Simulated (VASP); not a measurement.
All values below come from PBEsol GGA, VASP's PBE PAW potentials (set 64) (plane waves; VASP).

A VASP calculation is set up with these files.

INCAR:
```
NELM = 100   # most electronic steps
GGA = PS   # PBEsol
EDIFF = 1E-6
ISIF = 3
IBRION = 2
LASPH = .TRUE.
LWAVE = .FALSE.
EDIFFG = -0.02   # ionic stop
PREC = Accurate
ENCUT = 500
LCHARG = .FALSE.
LMAXMIX = 6   # l cut-off of mixed one-centre charges
LREAL = .FALSE.   # projection in real space or not
NSW = 40   # most ionic steps
SIGMA = 0.1   # width (eV)
SYSTEM = HgSe
PSTRESS = 50
ISMEAR = 1   # Methfessel-Paxton
ALGO = Normal   # blocked Davidson
```

File KPOINTS:
```
Automatic mesh
0
Gamma
10 10 10
0 0 0
```

### POSCAR
```
HgSe
1.0
  0.0000000000   3.0716953938   3.0716953938
  3.0716953938   0.0000000000   3.0716953938
  3.0716953938   3.0716953938   0.0000000000
Hg Se
1 1
Cart
  0.0000000000   0.0000000000   0.0000000000
  1.5358476969   1.5358476969   1.5358476969
```

POTCAR, in this order: Hg Se (PBE.64 set). Program: vasp_std.

Question: What will the output report for the number of irreducible k-points (NKPTS), largest plane-wave count, number of space-group operations, FFT grid (NGX, NGY, NGZ)?

Answer: 
| Quantity | Value |
|---|---|
| number of irreducible k-points (NKPTS) | 47 |
| largest plane-wave count | 1488 |
| number of space-group operations | 24 |
| FFT grid (NGX, NGY, NGZ) | 32 × 32 × 32 |

The compound is HgSe in the zinc blende structure. This run relaxes it under an external pressure of 5 GPa. Symmetry was kept, so distortions that lower it aren't found.
